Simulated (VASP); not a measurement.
All values below come from PBE GGA, VASP's PBE PAW potentials (set 64) (plane waves; VASP 6.6.1).

The input files of a VASP run:

### POSCAR
```
MgSe
1.0
  0.0000000000   2.6391185255   2.6391185255
  2.6391185255   0.0000000000   2.6391185255
  2.6391185255   2.6391185255   0.0000000000
Mg Se
1 1
Cartesian
  0.0000000000   0.0000000000   0.0000000000
  2.6391185255   2.6391185255   2.6391185255
```

KPOINTS:
```
Automatic mesh
0
Gamma
9 9 9
0 0 0
```

INCAR:
```
LMAXMIX = 4   # l cut-off of mixed one-centre charges
NSW = 40
LASPH = T
IBRION = 2
LWAVE = F
ALGO = Normal   # blocked Davidson
EDIFF = 1E-6   # SCF stop (eV)
EDIFFG = -0.02   # ionic stop
PSTRESS = 100
ISMEAR = 0   # Gaussian
PREC = Accurate
GGA = PE   # PBE
SIGMA = 0.05   # width (eV)
LREAL = F   # projection in real space or not
LCHARG = F
SYSTEM = MgSe
ISIF = 3   # ions, shape and volume
NELM = 100   # most electronic steps
ENCUT = 500
```

POTCAR, in this order: Mg Se (PBE.64 set). Program: vasp_std.

The run wrote:

File OSZICAR:
```
       N       E                     dE             d eps       ncg     rms          rms(c)
DAV:   1     0.231238928367E+02    0.23124E+02   -0.36636E+03   568   0.794E+02
DAV:   2    -0.664984061261E+01   -0.29774E+02   -0.28514E+02   688   0.101E+02
DAV:   3    -0.761658232312E+01   -0.96674E+00   -0.96674E+00   696   0.242E+01
DAV:   4    -0.761996507618E+01   -0.33828E-02   -0.33828E-02   840   0.158E+00
DAV:   5    -0.761996835878E+01   -0.32826E-05   -0.32829E-05   728   0.436E-02    0.318E+00
DAV:   6    -0.739251992786E+01    0.22745E+00   -0.44541E-01   608   0.328E+00    0.209E+00
DAV:   7    -0.735249280048E+01    0.40027E-01   -0.21648E-01   712   0.243E+00    0.986E-01
DAV:   8    -0.735255615038E+01   -0.63350E-04   -0.73793E-03   616   0.647E-01    0.199E-01
DAV:   9    -0.735254062116E+01    0.15529E-04   -0.85431E-05   824   0.780E-02    0.111E-01
DAV:  10    -0.735255947557E+01   -0.18854E-04   -0.97712E-05   712   0.603E-02    0.294E-02
DAV:  11    -0.735255498351E+01    0.44921E-05   -0.18351E-05   680   0.216E-02    0.940E-03
DAV:  12    -0.735255513800E+01   -0.15449E-06   -0.17299E-06   432   0.793E-03
   1 F= -.50580127E+01 E0= -.50580127E+01  d E =-.505801E+01
```

OUTCAR:
```
------------------------ aborting loop because EDIFF is reached ----------------------------------------
  FORCE on cell =-STRESS in cart. coord.  units (eV):
  Direction    XX          YY          ZZ          XY          YZ          ZX
  --------------------------------------------------------------------------------------
  Total        2.2949337      2.2949337      2.2949337     -0.0000000      0.0000000     -0.0000000
  in kB      100.0170505    100.0170505    100.0170505     -0.0000000      0.0000000     -0.0000000
  external PRESSURE =       0.0170505 kB  Pullay stress =     100.0000000 kB
  volume of cell :       36.76
      direct lattice vectors                 reciprocal lattice vectors
     0.000000000  2.639118525  2.639118525    -0.189457198  0.189457198  0.189457198
     2.639118525  0.000000000  2.639118525     0.189457198 -0.189457198  0.189457198
     2.639118525  2.639118525  0.000000000     0.189457198  0.189457198 -0.189457198
 POSITION                                       TOTAL-FORCE (eV/Angst)
 -----------------------------------------------------------------------------------
      0.00000      0.00000      0.00000        -0.000000      0.000000      0.000000
      2.63912      2.63912      2.63912         0.000000     -0.000000     -0.000000
 -----------------------------------------------------------------------------------
    total drift:                                0.000000      0.000000      0.000000
  FREE ENERGIE OF THE ION-ELECTRON SYSTEM (eV)
  ---------------------------------------------------
  free  energy   TOTEN  =        -7.3525551380 eV

  energy  without entropy=       -7.3525551380  energy(sigma->0) =       -7.35255514
  enthalpy is  TOTEN    =        -5.0580126757 eV   P V=        2.2945424623

 reached required accuracy - stopping structural energy minimisation
```
(Selected blocks of OUTCAR.)

The compound is MgSe in the rock salt structure. It was relaxed first under an external pressure of 10 GPa.
